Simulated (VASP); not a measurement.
Energy against volume of TlBr (CsCl type). Computed with HSEsol screened hybrid, VASP's PBE PAW potentials (set 64) (plane waves; VASP). Numerical set-up: 520 eV cut-off, 6×6×6 Γ-centred mesh, Gaussian smearing of 0.050 eV, potentials Tl_d Br.

```json
[
 {"V (Å³/atom)": "30.173", "E (eV/atom)": "-3.48272"},
 {"V (Å³/atom)": "31.168", "E (eV/atom)": "-3.48159"},
 {"V (Å³/atom)": "32.163", "E (eV/atom)": "-3.47588"},
 {"V (Å³/atom)": "33.158", "E (eV/atom)": "-3.46568"}
]
```

Problem. Fit these four points and predict the energy of the run at 34.152 Å³/atom.

Solution. A cubic in V^(−2/3), the third-order Birch-Murnaghan form, passes through the four points with V0 = 30.43 Å³/atom and B0 = 23 GPa, and gives -3.4512 eV/atom there. The run gave -3.4531 eV/atom, -1.9 meV/atom from the fit; all five points give B0 = 30 GPa.

The compound is TlBr in the CsCl type structure. It was relaxed first. The cell's shape comes from a PBE relaxation.
